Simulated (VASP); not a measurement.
Computed with PBE GGA, VASP's PBE PAW potentials (set 64) (plane waves; VASP).

VASP input:

POSCAR:
```
Ir
1
    0.0000000000     1.9130300000     1.9006810000
    1.8644190000     0.0000000000     1.9006810000
    1.8644190000     1.9130300000     0.0000000000
Ir
1
Direct
  0.0000000000   0.0000000000   0.0000000000
```

**INCAR**
```
! general
SYSTEM =Ir
PREC   =Accurate
ENCUT  =250
LREAL  =F
LASPH  =T

! electronic loop
EDIFF  =1E-6
NELM   =100
ALGO   =Normal
LMAXMIX=6

! smearing
ISMEAR =1
SIGMA  =0.1

! functional
GGA    =PE

! ions
ISIF   =2

! output
LWAVE  =F
LCHARG =F
```

**KPOINTS**
```
kpoints
0
Gamma
  15 15 15
0 0 0
```

POTCAR, in this order: Ir (PBE.64 set). Program: vasp_std.

Question: What will the output report for the number of irreducible k-points (NKPTS), number of bands (NBANDS), largest plane-wave count, number of space-group operations, FFT grid (NGX, NGY, NGZ)?

Answer: 
- number of irreducible k-points (NKPTS): 512
- number of bands (NBANDS): 8
- largest plane-wave count: 130
- number of space-group operations: 8
- FFT grid (NGX, NGY, NGZ): 14 × 14 × 14

The crystal is fcc Ir with its cell strained to face-centred orthorhombic, which lowers the symmetry. The cell was not relaxed at this level. The run is one of a series of settings (ENCUT = 250 against the base run), some of them coarse on purpose.
